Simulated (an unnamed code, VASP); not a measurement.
# Cross-check of Os2Pt (Os-Pt-Os stack, (111) layers) between VASP and the unnamed code, part 2 of 2

One calculation is typed for both programs; each brings its own data sets. How far apart do they land? The cell is taken from a series of runs on this material, whose earlier steps may have relaxed, scaled, displaced or heated it; both programs get it as it stands.

VASP 6.6.1 and the unnamed code.

So far: The structure; the unnamed code: zone-centre phonons, PBE.

### 3. VASP: zone-centre phonons, PBE

Level of this step: PBE; plane waves and PAW (Os, Pt) (VASP).

The same cell, functional, mesh and smearing now go to VASP, with its own data sets.

Lines of VASP's logs that name or quote its potential files are left out.

INCAR reads:

```
SYSTEM = Os2Pt
PREC = Accurate
ENCUT = 600
EDIFF = 1E-08
NELM = 120
ISMEAR = -1
SIGMA = 0.1
LREAL = .FALSE.
ALGO = Normal
GGA = PE
NBANDS = 19
LASPH = .TRUE.
LORBIT = 11
LWAVE = .FALSE.
LCHARG = .FALSE.
ISIF = 2
IBRION = 8
GGA_COMPAT = .FALSE.
NELMDL = -8
KPAR = 2
```

POSCAR reads:

```
Os2Pt
1.0
    2.6817863275      0.0000000000      0.0000000000
   -1.3408931637      2.3224950871      0.0000000000
    0.0000000000      0.0000000000     32.8528545601
Os Pt
2 1
Direct
    1.0000000000      0.0000000000      0.1674578455
    0.6666666666      0.3333333334      0.3051473575
    0.3333333333      0.6666666667      0.2363026015
```

KPOINTS reads:

```
Automatic mesh
0
Gamma
18 18 1
0 0 0
```

PAW data sets: Os and Pt (PBE family, release 64).

Command:

```sh
$ mpirun -np 2 vasp_std
```

Numbers of over 12 decimals in the logs are rounded to 6 here.

The program printed:

```text
[banner, memory and clock lines left out]
running    2 mpi-ranks, on    1 nodes
 distrk:  each k-point on    1 cores,    2 groups
 distr:  one band on    1 cores,    1 groups

 POSCAR found type information on POSCAR OsPt
 POSCAR found :  2 types and       3 ions
 LDA part: xc-table for (Slater+PW92), standard interpolation
 POSCAR, INCAR and KPOINTS ok, starting setup
 FFT: planning ... GRIDC
 FFT: planning ... GRID_SOFT
 FFT: planning ... GRID
 WAVECAR not read
 entering main loop
       N       E                     dE             d eps       ncg     rms          rms(c)
DAV:   1     0.196271811203E+03    0.19627E+03   -0.10392E+04  1406   0.118E+03
DAV:   2    -0.967179710943E+01   -0.20594E+03   -0.19304E+03  1995   0.287E+02
DAV:   3    -0.270085189165E+02   -0.17337E+02   -0.16429E+02  1783   0.795E+01
DAV:   4    -0.276561022644E+02   -0.64758E+00   -0.56262E+00  1809   0.149E+01
DAV:   5    -0.276767621452E+02   -0.20660E-01   -0.20509E-01  1953   0.216E+00
DAV:   6    -0.276772442894E+02   -0.48214E-03   -0.48156E-03  1888   0.228E-01
DAV:   7    -0.276772700645E+02   -0.25775E-04   -0.25760E-04  1991   0.371E-02
DAV:   8    -0.276772703707E+02   -0.30618E-06   -0.30603E-06  1899   0.500E-03    0.229E+01
DAV:   9    -0.265738736931E+02    0.11034E+01   -0.86358E+00  1649   0.196E+01    0.165E+01
DAV:  10    -0.297707778567E+02   -0.31969E+01   -0.30992E+01  1910   0.394E+01    0.146E+01
DAV:  11    -0.265995225993E+02    0.31713E+01   -0.36862E+01  1910   0.428E+01    0.835E+00
DAV:  12    -0.260375648079E+02    0.56196E+00   -0.13987E+00  1542   0.939E+00    0.318E+00
DAV:  13    -0.257775231014E+02    0.26004E+00   -0.70066E-01  1864   0.609E+00    0.135E+00
DAV:  14    -0.257773504295E+02    0.17267E-03   -0.38514E-02  1546   0.165E+00    0.105E+00
[...]
DAV:  31    -0.257620710109E+02   -0.67880E-06   -0.15735E-08  1046   0.657E-04    0.372E-04
DAV:  32    -0.257620713844E+02   -0.37345E-06   -0.12304E-08  1030   0.515E-04    0.332E-04
DAV:  33    -0.257620715211E+02   -0.13670E-06   -0.24728E-09   942   0.244E-04    0.138E-04
DAV:  34    -0.257620716445E+02   -0.12344E-06   -0.16615E-09   929   0.233E-04    0.441E-05
DAV:  35    -0.257620717377E+02   -0.93180E-07   -0.13487E-09   909   0.160E-04    0.187E-04
DAV:  36    -0.257620717808E+02   -0.43123E-07   -0.57362E-10   917   0.186E-04    0.697E-05
DAV:  37    -0.257620718057E+02   -0.24880E-07   -0.46374E-10   894   0.122E-04    0.189E-05
DAV:  38    -0.257620718123E+02   -0.66589E-08   -0.24101E-11   838   0.540E-05
   1 F= -.25762072E+02 E0= -.25713967E+02  d E =-.962088E-01
 Linear response reoptimize wavefunctions to high precision
DAV:   1    -0.257620718193E+02   -0.69954E-08   -0.48317E-12   926   0.343E-05
DAV:   2    -0.257620718193E+02   -0.72760E-11    0.66032E-11   817   0.168E-05
 Linear response DOF=           4
 Linear response progress:
  Degree of freedom:   1/  4
       N       E                     dE             d eps       ncg     rms          rms(c)
RMM:   1    -0.190477810814E+00   -0.19048E+00   -0.10395E-01  9932   0.225E+00
RMM:   2    -0.189130924292E+00    0.13469E-02   -0.15102E-03  9156   0.318E-01    0.141E-01
RMM:   3    -0.187755303733E+00    0.13756E-02   -0.51593E-04  9388   0.131E-01    0.772E-02
RMM:   4    -0.186807774202E+00    0.94753E-03   -0.69375E-04  9500   0.155E-01    0.915E-03
RMM:   5    -0.186784926171E+00    0.22848E-04   -0.75949E-06  9835   0.190E-02    0.995E-03
RMM:   6    -0.186779791585E+00    0.51346E-05   -0.86301E-07 10105   0.460E-03    0.453E-03
RMM:   7    -0.186766005154E+00    0.13786E-04   -0.20201E-07  9884   0.249E-03    0.992E-04
RMM:   8    -0.186763739315E+00    0.22658E-05   -0.18038E-08 10134   0.834E-04    0.776E-04
RMM:   9    -0.186758523766E+00    0.52155E-05   -0.40214E-09  9961   0.496E-04    0.744E-05
RMM:  10    -0.186758090246E+00    0.43352E-06    0.96090E-09 10569   0.967E-05    0.371E-05
RMM:  11    -0.186757987610E+00    0.10264E-06    0.75965E-09 10089   0.404E-05    0.104E-05
RMM:  12    -0.186757995436E+00   -0.78264E-08    0.34832E-09 10619   0.134E-05    0.407E-06
 first order change of Fermi-energy   0.14052E-03
 force on displaced ion       1 direction 1 :  -2.465   0.000  -0.000
 Linear response progress:
  Degree of freedom:   2/  4
       N       E                     dE             d eps       ncg     rms          rms(c)
RMM:   1    -0.293527714947E+00   -0.29353E+00   -0.12066E-01  2228   0.232E+00
RMM:   2    -0.289345379521E+00    0.41823E-02   -0.18701E-03  2049   0.391E-01    0.263E-01
RMM:   3    -0.290654738906E+00   -0.13094E-02   -0.56524E-04  2173   0.137E-01    0.357E-01
RMM:   4    -0.289332724261E+00    0.13220E-02   -0.56483E-04  2266   0.123E-01    0.191E-01
RMM:   5    -0.289732274588E+00   -0.39955E-03   -0.68095E-04  2307   0.149E-01    0.225E-01
RMM:   6    -0.289225465282E+00    0.50681E-03   -0.36663E-04  2180   0.115E-01    0.263E-02
RMM:   7    -0.289202517676E+00    0.22948E-04   -0.13460E-05  2149   0.212E-02    0.581E-03
RMM:   8    -0.289177889649E+00    0.24628E-04   -0.99870E-07  2211   0.628E-03    0.418E-03
RMM:   9    -0.289163948531E+00    0.13941E-04   -0.21665E-07  2272   0.269E-03    0.809E-04
RMM:  10    -0.289160008190E+00    0.39403E-05   -0.23044E-08  2268   0.849E-04    0.204E-04
RMM:  11    -0.289159326425E+00    0.68177E-06   -0.26983E-09  2275   0.276E-04    0.141E-04
RMM:  12    -0.289158672267E+00    0.65416E-06   -0.15302E-09  2298   0.114E-04    0.316E-05
RMM:  13    -0.289158659416E+00    0.12852E-07   -0.76295E-10  2359   0.513E-05    0.267E-05
RMM:  14    -0.289158660281E+00   -0.86568E-09   -0.46690E-09  2492   0.101E-04    0.189E-05
 first order change of Fermi-energy   0.25905E+00
 force on displaced ion       1 direction 3 :  -0.000  -0.000  -8.256
 Linear response progress:
  Degree of freedom:   3/  4
       N       E                     dE             d eps       ncg     rms          rms(c)
RMM:   1    -0.229861816240E+00   -0.22986E+00   -0.23866E-01  5966   0.310E+00
RMM:   2    -0.225691573912E+00    0.41702E-02   -0.58665E-03  5209   0.535E-01    0.142E-01
RMM:   3    -0.224925067395E+00    0.76651E-03   -0.48345E-04  5162   0.140E-01    0.772E-02
RMM:   4    -0.224540906518E+00    0.38416E-03   -0.98579E-04  5565   0.159E-01    0.211E-02
RMM:   5    -0.224503910351E+00    0.36996E-04   -0.18479E-05  5380   0.317E-02    0.124E-02
RMM:   6    -0.224393013417E+00    0.11090E-03   -0.33432E-06  5346   0.117E-02    0.852E-03
RMM:   7    -0.224383509537E+00    0.95039E-05   -0.76808E-07  5432   0.512E-03    0.671E-04
RMM:   8    -0.224379149642E+00    0.43599E-05   -0.31973E-08  5629   0.990E-04    0.283E-04
RMM:   9    -0.224376911528E+00    0.22381E-05   -0.50501E-09  5558   0.328E-04    0.124E-04
RMM:  10    -0.224376741487E+00    0.17004E-06    0.50809E-09  5800   0.114E-04    0.308E-05
RMM:  11    -0.224376909104E+00   -0.16762E-06   -0.13133E-08  5650   0.503E-05    0.893E-06
RMM:  12    -0.224376965088E+00   -0.55984E-07    0.30444E-09  5836   0.132E-05    0.255E-06
RMM:  13    -0.224376982159E+00   -0.17071E-07    0.76946E-10  5455   0.508E-06    0.880E-07
RMM:  14    -0.224376979729E+00    0.24299E-08    0.11131E-09  3724   0.185E-06    0.323E-07
 first order change of Fermi-energy   0.15816E-03
 force on displaced ion       3 direction 1 :  -4.817   0.000   0.000
 Linear response progress:
  Degree of freedom:   4/  4
       N       E                     dE             d eps       ncg     rms          rms(c)
RMM:   1    -0.336590681812E+00   -0.33659E+00   -0.21118E-01  2642   0.332E+00
RMM:   2    -0.329981309825E+00    0.66094E-02   -0.82175E-03  2110   0.678E-01    0.269E-01
RMM:   3    -0.330345097439E+00   -0.36379E-03   -0.57147E-04  2153   0.151E-01    0.268E-01
RMM:   4    -0.330859650701E+00   -0.51455E-03   -0.44201E-04  2253   0.111E-01    0.238E-01
RMM:   5    -0.330204930041E+00    0.65472E-03   -0.80980E-04  2406   0.145E-01    0.490E-02
RMM:   6    -0.330093778360E+00    0.11115E-03   -0.93325E-05  2097   0.624E-02    0.779E-03
RMM:   7    -0.330064260277E+00    0.29518E-04   -0.33460E-06  2216   0.129E-02    0.194E-03
RMM:   8    -0.330047363387E+00    0.16897E-04   -0.15798E-07  2226   0.238E-03    0.985E-04
RMM:   9    -0.330039102259E+00    0.82611E-05   -0.57294E-08  2228   0.119E-03    0.580E-04
RMM:  10    -0.330037792100E+00    0.13102E-05   -0.35016E-09  2268   0.490E-04    0.246E-04
RMM:  11    -0.330039265672E+00   -0.14736E-05   -0.61138E-09  2308   0.239E-04    0.119E-04
RMM:  12    -0.330039707503E+00   -0.44183E-06   -0.16191E-08  2464   0.391E-04    0.960E-05
RMM:  13    -0.330039578145E+00    0.12936E-06   -0.12545E-08  2324   0.196E-04    0.509E-05
RMM:  14    -0.330039322468E+00    0.25568E-06   -0.61501E-09  2453   0.162E-04    0.173E-05
RMM:  15    -0.330039270802E+00    0.51666E-07   -0.19512E-08  2403   0.560E-05    0.168E-05
RMM:  16    -0.330039316757E+00   -0.45956E-07   -0.16435E-08  2514   0.693E-05    0.809E-06
RMM:  17    -0.330039314914E+00    0.18436E-08   -0.23285E-08  2380   0.262E-05    0.296E-06
 first order change of Fermi-energy   0.24622E-02
 force on displaced ion       3 direction 3 :  -0.000  -0.000 -14.472
 Linear response finished
```

OUTCAR, selected parts (step 3):

```text
ion  position               nearest neighbor table
   1  0.000  0.000  0.167-   3 2.74   3 2.74   3 2.74
   2  0.667  0.333  0.305-   3 2.74   3 2.74   3 2.74
   3  0.333  0.667  0.236-   1 2.74   2 2.74   2 2.74   1 2.74   2 2.74   1 2.74

  LATTYP: Found a hexagonal cell.
 ALAT       =     2.6817863275
 C/A-ratio  =    12.2503624630

 Subroutine GETGRP returns: Found 12 space group operations
 (whereof  6 operations were pure point group operations)

The static configuration has the point symmetry C_3v.
 The point group associated with its full space group is D_3d.

 Found     37 irreducible k-points:

   k-points           NKPTS =     37   k-points in BZ     NKDIM =     37   number of bands    NBANDS=     19

   dimension x,y,z NGX =    24 NGY =   24 NGZ =  270
   dimension x,y,z NGXF=    48 NGYF=   48 NGZF=  540

   ENCUT  =  600.0 eV  44.10 Ry    6.64 a.u.   5.36  5.36 65.62*2*pi/ulx,y,z

   NELECT =      26.0000    total number of electrons

 k-points in reciprocal lattice and weights: Automatic mesh
   0.00000000  0.00000000  0.00000000       0.003
   0.05555556 -0.00000000  0.00000000       0.019
   0.11111111 -0.00000000  0.00000000       0.019
   0.16666667 -0.00000000  0.00000000       0.019
   0.22222222  0.00000000  0.00000000       0.019
   0.27777778 -0.00000000  0.00000000       0.019
   0.33333333 -0.00000000  0.00000000       0.019
   0.38888889 -0.00000000  0.00000000       0.019
   0.44444444  0.00000000  0.00000000       0.019
[...]
0.33333333  0.27777778  0.00000000       0.037
   0.33333333  0.33333333  0.00000000       0.006

 average (electrostatic) potential at core
       1 -54.6844       2 -54.6844       3 -77.1501

  Total       -0.0146511     -0.0146511     -0.0603996     -0.0000000     -0.0000000      0.0000000
  in kB       -0.1147174     -0.1147174     -0.4729252     -0.0000000     -0.0000000      0.0000000
  external PRESSURE =      -0.2341200 kB  Pullay stress =       0.0000000 kB

  energy-cutoff  :      600.00
  volume of cell :      204.62
      direct lattice vectors                 reciprocal lattice vectors
     2.681786327  0.000000000  0.000000000     0.372885785  0.215285708  0.000000000
    -1.340893164  2.322495087  0.000000000     0.000000000  0.430571417  0.000000000
     0.000000000  0.000000000 32.852854560     0.000000000  0.000000000  0.030438755

 POSITION                                       TOTAL-FORCE (eV/Angst)
 -----------------------------------------------------------------------------------
      0.00000      0.00000      5.50147        -0.000000      0.000000      0.010530
      1.34089      0.77417     10.02496         0.000000     -0.000000     -0.010530
     -0.00000      1.54833      7.76321         0.000000      0.000000     -0.000000
 -----------------------------------------------------------------------------------
    total drift:                                0.000000     -0.000000     -0.000013

 Eigenvectors and eigenvalues of the dynamical matrix
 ----------------------------------------------------

   1 f  =    5.237931 THz    32.910889 2PiTHz  174.718559 cm-1    21.662331 meV
             X         Y         Z           dx          dy          dz
      0.000000  0.000000  5.501468    -0.000000    0.000000   -0.411804
      1.340893  0.774165 10.024962    -0.000000    0.000000   -0.411804
     -0.000000  1.548330  7.763215     0.000000   -0.000000    0.812917

   2 f  =    3.451436 THz    21.686014 2PiTHz  115.127524 cm-1    14.273987 meV
             X         Y         Z           dx          dy          dz
      0.000000  0.000000  5.501468     0.000000    0.000000    0.707107
      1.340893  0.774165 10.024962     0.000000    0.000000   -0.707107
     -0.000000  1.548330  7.763215    -0.000000   -0.000000   -0.000000

   3 f  =    3.020862 THz    18.980633 2PiTHz  100.765096 cm-1    12.493274 meV
             X         Y         Z           dx          dy          dz
      0.000000  0.000000  5.501468    -0.367206   -0.185755    0.000000
      1.340893  0.774165 10.024962    -0.367206   -0.185755   -0.000000
     -0.000000  1.548330  7.763215     0.725647    0.367077    0.000000

   4 f  =    3.020862 THz    18.980633 2PiTHz  100.765096 cm-1    12.493274 meV
             X         Y         Z           dx          dy          dz
      0.000000  0.000000  5.501468    -0.185755    0.367206   -0.000000
      1.340893  0.774165 10.024962    -0.185755    0.367206    0.000000
     -0.000000  1.548330  7.763215     0.367077   -0.725647   -0.000000

   5 f  =    1.801424 THz    11.318681 2PiTHz   60.089040 cm-1     7.450088 meV
             X         Y         Z           dx          dy          dz
      0.000000  0.000000  5.501468    -0.630969   -0.319184    0.000000
      1.340893  0.774165 10.024962     0.630969    0.319184   -0.000000
     -0.000000  1.548330  7.763215    -0.000000    0.000000    0.000000

   6 f  =    1.801424 THz    11.318681 2PiTHz   60.089040 cm-1     7.450088 meV
             X         Y         Z           dx          dy          dz
      0.000000  0.000000  5.501468     0.319184   -0.630969   -0.000000
      1.340893  0.774165 10.024962    -0.319184    0.630969    0.000000
     -0.000000  1.548330  7.763215     0.000000    0.000000    0.000000

   7 f/i=    0.000945 THz     0.005936 2PiTHz    0.031511 cm-1     0.003907 meV
             X         Y         Z           dx          dy          dz
      0.000000  0.000000  5.501468     0.199908   -0.539158   -0.000000
      1.340893  0.774165 10.024962     0.199908   -0.539158   -0.000000
     -0.000000  1.548330  7.763215     0.202323   -0.545670   -0.000000

   8 f/i=    0.000945 THz     0.005936 2PiTHz    0.031511 cm-1     0.003907 meV
             X         Y         Z           dx          dy          dz
      0.000000  0.000000  5.501468    -0.539158   -0.199908   -0.000000
      1.340893  0.774165 10.024962    -0.539158   -0.199908   -0.000000
     -0.000000  1.548330  7.763215    -0.545670   -0.202323   -0.000000

   9 f/i=    0.000990 THz     0.006218 2PiTHz    0.033011 cm-1     0.004093 meV
             X         Y         Z           dx          dy          dz
      0.000000  0.000000  5.501468     0.000000    0.000000   -0.574819
      1.340893  0.774165 10.024962     0.000000    0.000000   -0.574819
     -0.000000  1.548330  7.763215     0.000000    0.000000   -0.582379

 ELASTIC MODULI CONTR FROM IONIC RELAXATION (kBar)
 Direction    XX          YY          ZZ          XY          YZ          ZX
 --------------------------------------------------------------------------------
 XX        -175.2073   -148.9936   -346.5208     -0.0000     54.5178      0.0000
 YY        -148.9936   -175.2073   -346.5208     -0.0000    -54.5178     -0.0000
 ZZ        -346.5208   -346.5208   -740.7547     -0.0000     -0.0000     -0.0000
 XY          -0.0000     -0.0000     -0.0000    -13.1068     -0.0000     28.5432
 YZ          54.5178    -54.5178     -0.0000     -0.0000   -226.7659     -0.0000
 ZX           0.0000     -0.0000     -0.0000     28.5432     -0.0000    -62.1593
 --------------------------------------------------------------------------------
```

### 4. Comparison

Known differences besides the potentials themselves: the unnamed code cuts the interaction across the vacuum, VASP repeats the sheet without a dipole correction; the data sets hold 50 valence electrons in the unnamed code (on its PAW soft_1 files) and 26 in VASP; the cutoff is 420 eV in the unnamed code and 600 eV in VASP. Total energies have different zeros and are not compared.

Compared:

| quantity | unnamed code | VASP | difference |
| --- | --- | --- | --- |
| optical mode 1 to 2 (cm⁻¹) | 60.6 | 60.1 | +0.87 % |
| optical mode 3 to 4 (cm⁻¹) | 101.0 | 100.8 | +0.20 % |
| optical mode 5 (cm⁻¹) | 115.5 | 115.1 | +0.33 % |
| optical mode 6 (cm⁻¹) | 174.6 | 174.7 | -0.06 % |

Modes are paired by rising frequency, not by their patterns, so a pair may set unlike modes beside each other; they are those without the splitting of longitudinal modes. Where the cell holds vacuum, a pressure given here is an average over it and none of the material.

### 5. Outcome

```json
{
 "r.m.s. difference of the optical zone-centre modes, each program's sorted by frequency (zone-centre phonons, PBE)": "0.36 cm⁻¹",
 "difference in optical mode 1 to 2 (zone-centre phonons, PBE)": "+0.9 %"
}
```

The r.m.s. difference of the optical zone-centre modes, each program's sorted by frequency is 0.36 cm⁻¹ (zone-centre phonons, PBE). The data sets hold unlike numbers of valence electrons (50 in the unnamed code and 26 in VASP), so part of the differences may come from the potentials. Among the rows given in per cent, the largest difference of the zone-centre phonons, PBE pair is in optical mode 1 to 2, +0.9 %. Such differences can come from data sets, numerical settings and the points named under the comparisons, not from the functional's error against experiment.

[Lines on the potential files, build, host, timing and source positions are cut from VASP's logs without a mark.]

[Logs are printed without paths, hosts, clocks, repeated set-up lines and the standing remarks that a program may print on its own settings, such as how far it seeks lower states.]

[Hosts, paths, dates, database ids (printed as entryN), source tags and the programs' standing remarks are cut or masked in the printed files.]

[VASP runs that did not converge can be left out without a line of their own.]
